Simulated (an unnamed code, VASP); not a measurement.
# Si57O97 (amorphous SiO1.7): VASP beside the unnamed code, part 2 of 2

One calculation is typed for both programs; each brings its own data sets. How far apart do they land? Of the first pair: The structure shown is the start of the unnamed-code relaxation below; VASP solves that cell, so the two are compared at the walk's first step.

VASP 6.6.1 and the unnamed code.

So far. Step 3 (VASP: single point, PBE, start cell, pair 1): The run ends at a pressure of -7.68 GPa, with forces up to 1.0 eV/Å.

**4. Differences**

Known differences besides the potentials themselves: the cutoff is 420 eV in the unnamed code and 520 eV in VASP (PREC = Accurate, projectors in real space). Total energies have different zeros and are not compared.

Forces on 10 of the 154 atoms, those with the largest forces and the largest differences (eV/Å; atoms numbered as in POSCAR):

| atom | unnamed code x, y, z | VASP x, y, z |
| --- | --- | --- |
| Si17 | -0.385, -0.733, -0.491 | -0.370, -0.716, -0.436 |
| Si25 | -0.362, -0.089, 0.342 | -0.318, -0.117, 0.282 |
| Si39 | 0.032, -0.379, 0.487 | 0.077, -0.368, 0.422 |
| Si42 | 0.109, 0.048, -0.424 | 0.110, 0.034, -0.347 |
| Si45 | 0.196, -0.321, 0.979 | 0.214, -0.315, 0.945 |
| Si53 | 0.842, 0.243, 0.145 | 0.797, 0.251, 0.157 |
| O92 | -0.513, -0.060, 0.749 | -0.486, -0.058, 0.719 |
| O95 | 0.053, -0.805, -0.408 | 0.053, -0.775, -0.386 |
| O118 | -0.141, 0.799, 0.437 | -0.138, 0.774, 0.409 |
| O127 | -0.238, 0.456, 0.691 | -0.208, 0.426, 0.660 |

The forces differ by 20 meV/Å r.m.s., which is 6.3 % of the r.m.s. force of 0.313 eV/Å (both taken over all components).

**5. The unnamed code: relaxation, PBE**

This run makes the geometry at which the two programs are then compared.

The structure compared here is the end of the unnamed-code relaxation.

This is the run of step 2 again, met here at its other cell.

**6. VASP: single point, PBE, relaxed atoms in a fixed cell, pair 2**

The same cell, functional, mesh and smearing now go to VASP, with its own data sets.

INCAR

```
SYSTEM = Si57O97
PREC = Accurate
ENCUT = 600
EDIFF = 1E-06
NELM = 120
ISMEAR = 0
SIGMA = 0.025
LREAL = Auto
ALGO = Normal
GGA = PE
NBANDS = 512
LORBIT = 11
LWAVE = .FALSE.
LCHARG = .FALSE.
ISIF = 2
LASPH = .TRUE.
GGA_COMPAT = .FALSE.
EFERMI = MIDGAP
```

POSCAR

```
Si57O97
1.0
   13.3904700000      0.0883600000     -0.0363100000
    0.0883600000     13.5149500000      0.1029000000
   -0.0363100000      0.1029000000     13.2204600000
Si O
57 97
Direct
    0.1786200000      0.2290000000      0.9135300000
    0.8911400000      0.2334600000      0.7535300000
    0.7480800000      0.0124300000      0.1510000000
    0.9369000000      0.5939300000      0.5329200000
    0.5492500000      0.1727400000      0.6167600000
    0.0283500000      0.1619100000      0.0941900000
    0.2154600000      0.5331600000      0.1749500000
    0.3160000000      0.0875300000      0.0722500000
    0.7499000000      0.9042300000      0.3582600000
    0.3252200000      0.4174000000      0.8645800000
    0.7450500000      0.0646900000      0.5267700000
    0.0809200000      0.6043100000      0.3507300000
    0.4847400000      0.3849800000      0.2823400000
    0.5557500000      0.4081700000      0.8217600000
    0.6498500000      0.3303300000      0.1250600000
    0.3624800000      0.9043000000      0.8397700000
    0.5063300000      0.9629000000      0.2833400000
    0.0499400000      0.3575500000      0.8666400000
    0.7346000000      0.0892900000      0.8412200000
    0.9272100000      0.1461200000      0.4157300000
    0.0250800000      0.6345700000      0.1303000000
    0.5715900000      0.6006800000      0.7174000000
    0.9401000000      0.3797800000      0.5741000000
    0.2750700000      0.9135600000      0.0693800000
    0.0853000000      0.1307000000      0.7075000000
    0.5234200000      0.0623000000      0.8629300000
    0.3920900000      0.4043300000      0.6376600000
    0.2305200000      0.5333600000      0.4927000000
    0.8439800000      0.2142900000      0.2107100000
    0.4096500000      0.6748300000      0.5590300000
[... 118 atom lines left out ...]
    0.4295400000      0.8759400000      0.3253400000
    0.3853900000      0.6864100000      0.3036700000
    0.1560100000      0.1531900000      0.8064300000
    0.8690900000      0.8632000000      0.3764700000
    0.0542600000      0.3365800000      0.5526000000
    0.7739100000      0.7974000000      0.6022800000
```

KPOINTS

```
Automatic mesh
0
Gamma
1 1 1
0 0 0
```

Potentials, in the order of the species: Si and O (PBE family, release 64).

On the command line:

```console
$ export OMP_NUM_THREADS=3
$ mpirun -np 1 vasp_gam
```

Numbers of over 12 decimals in the logs are rounded to 6 here.

Output:

```text
[... set-up lines as in an earlier step ...]
 entering main loop
       N       E                     dE             d eps       ncg     rms          rms(c)
DAV:   1     0.795225002807E+04    0.79523E+04   -0.49879E+05  1040   0.170E+03
DAV:   2    -0.496866511784E+03   -0.84491E+04   -0.81558E+04  1280   0.380E+02
DAV:   3    -0.129107307329E+04   -0.79421E+03   -0.78793E+03  1200   0.123E+02
DAV:   4    -0.131041222201E+04   -0.19339E+02   -0.19234E+02  1216   0.204E+01
[...]
DAV:  18    -0.115582406147E+04   -0.16246E-06   -0.73640E-05  1216   0.163E-02    0.134E-02
DAV:  19    -0.115582406044E+04    0.10249E-05   -0.73843E-06  1168   0.606E-03    0.817E-03
DAV:  20    -0.115582406057E+04   -0.12210E-06   -0.31634E-06  1008   0.322E-03
   1 F= -.11558241E+04 E0= -.11558241E+04  d E =-.497049E-14
```

From OUTCAR (step 6):

```text
  Total      -51.1112481    -41.1524974    -46.3999381      0.3815831      3.1801823      1.6388668
  in kB      -34.2308803    -27.5611781    -31.0755614      0.2555588      2.1298724      1.0976029
  external PRESSURE =     -30.9558733 kB  Pullay stress =       0.0000000 kB

  FREE ENERGIE OF THE ION-ELECTRON SYSTEM (eV)
  ---------------------------------------------------
  free  energy   TOTEN  =     -1155.8240605650 eV

  energy  without entropy=    -1155.8240605650  energy(sigma->0) =    -1155.82406057

[... 1 part as in an earlier step ...]

[... 2 further parts left out ...]
[key lines of the parts left out:]
E-fermi :   3.7195
```

The run ends at a pressure of -3.10 GPa, with forces up to 0.093 eV/Å.

**7. Side by side**

What differs besides the data sets and the points named for the pairs above, as far as they apply: the cutoff is 420 eV in the unnamed code and 600 eV in VASP (PREC = Accurate, projectors in real space). Total energies have different zeros and are not compared.

The two programs side by side:

| quantity | unnamed code | VASP | difference |
| --- | --- | --- | --- |
| pressure (GPa) | -2.97 | -3.10 | +0.13 |
| gap on the k mesh (eV) | 0.273 | 0.271 | +0.002 |

Forces on 8 of the 154 atoms, those with the largest forces and the largest differences (eV/Å; atoms numbered as in POSCAR):

| atom | unnamed code x, y, z | VASP x, y, z |
| --- | --- | --- |
| Si15 | 0.012, -0.024, 0.024 | 0.012, -0.056, 0.048 |
| Si16 | -0.004, 0.002, 0.005 | -0.073, -0.002, -0.024 |
| Si25 | -0.005, 0.016, -0.007 | 0.039, -0.019, -0.063 |
| Si37 | -0.019, -0.008, -0.014 | -0.054, -0.039, 0.033 |
| Si39 | -0.003, -0.003, 0.005 | 0.056, 0.019, -0.053 |
| Si42 | -0.007, 0.007, -0.004 | -0.017, -0.002, 0.071 |
| Si44 | -0.017, 0.004, 0.004 | -0.016, -0.016, 0.075 |
| Si56 | -0.017, 0.014, -0.005 | -0.078, 0.035, -0.036 |

The forces differ by 20 meV/Å r.m.s., which is 93.1 % of the r.m.s. force of 0.022 eV/Å (both taken over all components). A gap on the mesh is an upper bound, since the band edges may lie between its points.

**8. Summary of results**

| Item | Value |
| --- | --- |
| r.m.s. force difference (single point, PBE, start cell, pair 1) | 6.3 % of the r.m.s. force |
| r.m.s. force difference (single point, PBE, relaxed atoms in a fixed cell, pair 2) | 20 meV/Å |

What this shows: The r.m.s. force difference is 6.3 % of the r.m.s. force (single point, PBE, start cell, pair 1), beyond the 3 % picked in this series as the mark of a large difference. What causes the difference of the single point, PBE, start cell, pair 1 pair stays open here. What causes the difference of the single point, PBE, relaxed atoms in a fixed cell, pair 2 pair stays open here. How closely two codes agree says nothing of how well the functional describes the real material.

[Lines on the potential files, build, host, timing and source positions are cut from VASP's logs without a mark.]

[Logs are printed without paths, hosts, clocks, repeated set-up lines and the standing remarks that a program may print on its own settings, such as how far it seeks lower states.]

[Hosts, paths, dates, database ids (printed as entryN), source tags and the programs' standing remarks are cut or masked in the printed files.]

[VASP runs that did not converge can be left out without a line of their own.]
